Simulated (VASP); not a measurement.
OSZICAR of a VASP run on ZnTe (zinc blende):

File OSZICAR:
```
       N       E                     dE             d eps       ncg     rms          rms(c)
DAV:   1     0.806116593126E+02    0.80612E+02   -0.82409E+03   754   0.137E+03
DAV:   2    -0.404611429544E+00   -0.81016E+02   -0.77298E+02   784   0.258E+02
DAV:   3    -0.528944572688E+01   -0.48848E+01   -0.48652E+01   949   0.632E+01
DAV:   4    -0.536101881251E+01   -0.71573E-01   -0.71553E-01   967   0.754E+00
DAV:   5    -0.536215039487E+01   -0.11316E-02   -0.11316E-02   914   0.724E-01    0.454E+00
DAV:   6    -0.519689372888E+01    0.16526E+00   -0.58499E-01   961   0.215E+01    0.358E+00
DAV:   7    -0.518705759016E+01    0.98361E-02   -0.11049E-01   834   0.384E+00    0.143E+00
DAV:   8    -0.518710145892E+01   -0.43869E-04   -0.44938E-03   964   0.689E-01    0.371E-01
DAV:   9    -0.518734195361E+01   -0.24049E-03   -0.10320E-03   814   0.322E-01    0.124E-01
DAV:  10    -0.518736172797E+01   -0.19774E-04   -0.75014E-05   958   0.866E-02    0.940E-02
DAV:  11    -0.518741801824E+01   -0.56290E-04   -0.96917E-05   794   0.661E-02    0.522E-02
DAV:  12    -0.518741872185E+01   -0.70361E-06   -0.37995E-06   897   0.279E-02    0.185E-02
DAV:  13    -0.518741903231E+01   -0.31046E-06   -0.23318E-07   745   0.498E-03    0.141E-02
DAV:  14    -0.518741979510E+01   -0.76279E-06   -0.93215E-07   809   0.605E-03    0.137E-03
DAV:  15    -0.518741981086E+01   -0.15764E-07   -0.21250E-08   542   0.135E-03
   1 F= -.51874198E+01 E0= -.51874198E+01  d E =-.286639E-14
```

**Question.** Which electronic solver shows in the log?

**Answer.** It is blocked Davidson (ALGO = Normal, or the opening steps of other solvers). The INCAR had ALGO = Normal.

**Question.** Can the final energy be trusted as converged?

**Answer.** The calculation finished and met its thresholds. It stopped with EDIFF = 1E-7, NELM = 100 (PBE GGA, plane waves, VASP's PBE PAW potentials (set 64)).

The compound is ZnTe in the zinc blende structure. It was relaxed first.
